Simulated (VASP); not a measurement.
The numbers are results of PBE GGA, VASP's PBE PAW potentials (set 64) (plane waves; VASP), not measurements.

VASP ran on this input.

### KPOINTS
```
Automatic mesh
0
Gamma
9 9 9
0 0 0
```

**INCAR**
```
SYSTEM  =  NaF
LASPH  =  T   ! aspherical one-centre terms
GGA  =  PE
LWAVE  =  F
LREAL  =  F   ! projection in real space or not
ISMEAR  =  0   ! Gaussian
LCHARG  =  T
EDIFF  =  1E-6   ! SCF stop (eV)
SIGMA  =  0.05   ! width (eV)
ALGO  =  Normal
NELM  =  100   ! most electronic steps
ENCUT  =  520   ! plane-wave cut-off (eV)
PREC  =  Accurate
```

### POSCAR
```
NaF
4.6920980
  0.0000000000   0.5000000132   0.5000000132
  0.5000000132   0.0000000000   0.5000000132
  0.5000000132   0.5000000132   0.0000000000
Na F
1 1
Cartesian
  0.0000000000   0.0000000000   0.0000000000
  0.5000000132   0.5000000132   0.5000000132
```

POTCAR, in this order: Na_pv F (PBE.64 set). Program: vasp_std.

What VASP printed:

### OUTCAR
```
 ion  position               nearest neighbor table
   1  0.000  0.000  0.000-   2 2.35   2 2.35   2 2.35   2 2.35   2 2.35   2 2.35
   2  0.500  0.500  0.500-   1 2.35   1 2.35   1 2.35   1 2.35   1 2.35   1 2.35
  LATTYP: Found a face centered cubic cell.
 ALAT       =     4.6920981242
 Subroutine PRICEL returns:
 Original cell was already a primitive cell.
 Subroutine GETGRP returns: Found 48 space group operations
The static configuration has the point symmetry O_h .
The dynamic configuration has the point symmetry O_h .
 Subroutine INISYM returns: Found 48 space group operations
 Subroutine IBZKPT returns following result:
 Found     35 irreducible k-points:

 Following reciprocal coordinates:
            Coordinates               Weight
  0.000000  0.000000  0.000000      1.000000
  0.111111  0.000000  0.000000      8.000000
  0.222222  0.000000  0.000000      8.000000
  0.333333  0.000000  0.000000      8.000000
  0.444444  0.000000  0.000000      8.000000
  0.111111  0.111111  0.000000      6.000000
  0.222222  0.111111  0.000000     24.000000
  0.333333  0.111111  0.000000     24.000000
  0.444444  0.111111  0.000000     24.000000
 -0.444444  0.111111  0.000000     24.000000
 -0.333333  0.111111  0.000000     24.000000
 -0.222222  0.111111  0.000000     24.000000
 -0.111111  0.111111  0.000000     12.000000
  0.222222  0.222222  0.000000      6.000000
  0.333333  0.222222  0.000000     24.000000
  0.444444  0.222222  0.000000     24.000000
 -0.444444  0.222222  0.000000     24.000000
 -0.333333  0.222222  0.000000     24.000000
 -0.222222  0.222222  0.000000     12.000000
  0.333333  0.333333  0.000000      6.000000
  0.444444  0.333333  0.000000     24.000000
 -0.444444  0.333333  0.000000     24.000000
 -0.333333  0.333333  0.000000     12.000000
  0.444444  0.444444  0.000000      6.000000
 -0.444444  0.444444  0.000000     12.000000
  0.333333  0.222222  0.111111     24.000000
  0.444444  0.222222  0.111111     48.000000
 -0.444444  0.222222  0.111111     48.000000
  0.444444  0.333333  0.111111     24.000000
 -0.444444  0.333333  0.111111     48.000000
 -0.333333  0.333333  0.111111     48.000000
 -0.222222  0.333333  0.111111     24.000000
 -0.444444  0.444444  0.111111     24.000000
 -0.333333  0.444444  0.111111     24.000000
 -0.333333  0.444444  0.222222     24.000000
   k-points           NKPTS =     35   k-points in BZ     NKDIM =     35   number of bands    NBANDS=     11
   number of dos      NEDOS =    301   number of ions     NIONS =      2
   total plane-waves  NPLWV =  21952
   dimension x,y,z NGX =    28 NGY =   28 NGZ =   28
   dimension x,y,z NGXF=    56 NGYF=   56 NGZF=   56
   ions per type =               1   1
   PREC   = accura    normal or accurate (medium, high low for compatibility)
   ISTART =      0    job   : 0-new  1-cont  2-samecut
   ICHARG =      2    charge: 1-file 2-atom 10-const
   ISPIN  =      1    spin polarized calculation?
   LNONCOLLINEAR =      F non collinear calculations
   LSORBIT =      F    spin-orbit coupling
   INIWAV =      1    electr: 0-lowe 1-rand  2-diag
   ENCUT  =  520.0 eV  38.22 Ry    6.18 a.u.   6.17  6.17  6.17*2*pi/ulx,y,z
   NELM   =    100;   NELMIN=  2; NELMDL= -5     # of ELM steps
   EDIFF  = 0.1E-05   stopping-criterion for ELM
   LREAL  =      F    real-space projection
   NLSPLINE    = F    spline interpolate recip. space projectors
   LMAXMIX     =    2 max onsite mixed and CHGCAR
   VOSKOWN=      0    Vosko Wilk Nusair interpolation
   EDIFFG = 0.1E-04   stopping-criterion for IOM
   NSW    =      0    number of steps for IOM
   NBLOCK =      1;   KBLOCK =      1    inner block; outer block
   IBRION =     -1    ionic relax: 0-MD 1-quasi-New 2-CG
...
```

OSZICAR:
```
       N       E                     dE             d eps       ncg     rms          rms(c)
DAV:   1     0.111304146299E+03    0.11130E+03   -0.81395E+03   782   0.152E+03
DAV:   2    -0.325032751356E+01   -0.11455E+03   -0.10659E+03   849   0.361E+02
DAV:   3    -0.940829531409E+01   -0.61580E+01   -0.61394E+01   878   0.872E+01
DAV:   4    -0.947124075601E+01   -0.62945E-01   -0.62933E-01   848   0.935E+00
DAV:   5    -0.947193707830E+01   -0.69632E-03   -0.69631E-03   887   0.100E+00    0.542E+00
DAV:   6    -0.857840910548E+01    0.89353E+00   -0.39271E+00   917   0.185E+01    0.187E+00
DAV:   7    -0.856706672973E+01    0.11342E-01   -0.30183E-02   773   0.258E+00    0.105E+00
DAV:   8    -0.856840686696E+01   -0.13401E-02   -0.29757E-02   773   0.451E+00    0.123E-01
DAV:   9    -0.856931949108E+01   -0.91262E-03   -0.41123E-03   863   0.681E-01    0.911E-02
DAV:  10    -0.856923132795E+01    0.88163E-04   -0.54518E-04   818   0.313E-01    0.921E-03
DAV:  11    -0.856922970430E+01    0.16237E-05   -0.15753E-05   869   0.938E-02    0.347E-03
DAV:  12    -0.856922992453E+01   -0.22023E-06   -0.13540E-06   800   0.258E-02
   1 F= -.85692299E+01 E0= -.85692299E+01  d E =-.112304E-20
```

OUTCAR:
```
------------------------ aborting loop because EDIFF is reached ----------------------------------------
  FORCE on cell =-STRESS in cart. coord.  units (eV):
  Direction    XX          YY          ZZ          XY          YZ          ZX
  --------------------------------------------------------------------------------------
  Total        0.0188425      0.0188425      0.0188425      0.0000000     -0.0000000      0.0000000
  in kB        1.1689823      1.1689823      1.1689823      0.0000000     -0.0000000      0.0000000
  external PRESSURE =       1.1689823 kB  Pullay stress =       0.0000000 kB
  volume of cell :       25.83
      direct lattice vectors                 reciprocal lattice vectors
     0.000000000  2.346049062  2.346049062    -0.213124273  0.213124273  0.213124273
     2.346049062  0.000000000  2.346049062     0.213124273 -0.213124273  0.213124273
     2.346049062  2.346049062  0.000000000     0.213124273  0.213124273 -0.213124273
  FREE ENERGIE OF THE ION-ELECTRON SYSTEM (eV)
  ---------------------------------------------------
  free  energy   TOTEN  =        -8.5692299245 eV

  energy  without entropy=       -8.5692299245  energy(sigma->0) =       -8.56922992
```
(Selected blocks of OUTCAR.)

### OUTCAR
```
 val. band max:       -2.2424098691   @ k =   0.0000   0.0000   0.0000

 cond. band min:       3.8591801199   @ k =   0.0000   0.0000   0.0000


 Fermi energy:        -1.9294397132

 k-point     1 :       0.0000    0.0000    0.0000
  band No.  band energies     occupation
      1     -21.3559      2.00000
      2     -21.3023      2.00000
      3     -21.3023      2.00000
      4     -21.3023      2.00000
      5      -2.2424      2.00000
      6      -2.2424      2.00000
      7      -2.2424      2.00000
      8       3.8592      0.00000
      9      16.4659      0.00000
     10      16.4659      0.00000
     11      16.4659      0.00000

 k-point     2 :       0.1111    0.0000    0.0000
  band No.  band energies     occupation
      1     -21.5792      2.00000
      2     -21.3036      2.00000
      3     -21.3036      2.00000
      4     -21.0637      2.00000
      5      -2.4698      2.00000
      6      -2.2706      2.00000
      7      -2.2706      2.00000
      8       4.2854      0.00000
      9      15.0013      0.00000
     10      16.6439      0.00000
     11      16.6439      0.00000

 k-point     3 :       0.2222    0.0000    0.0000
  band No.  band energies     occupation
      1     -21.7865      2.00000
      2     -21.3069      2.00000
      3     -21.3069      2.00000
      4     -20.8190      2.00000
      5      -2.9655      2.00000
      6      -2.3413      2.00000
      7      -2.3413      2.00000
      8       5.3572      0.00000
      9      13.0943      0.00000
     10      17.0603      0.00000
     11      17.0603      0.00000

 k-point     4 :       0.3333    0.0000    0.0000
  band No.  band energies     occupation
      1     -21.9344      2.00000
      2     -21.3106      2.00000
      3     -21.3106      2.00000
      4     -20.6283      2.00000
      5      -3.4397      2.00000
      6      -2.4203      2.00000
      7      -2.4203      2.00000
      8       6.7204      0.00000
      9      11.4856      0.00000
...
```

The compound is NaF in the rock salt structure. It was relaxed first.
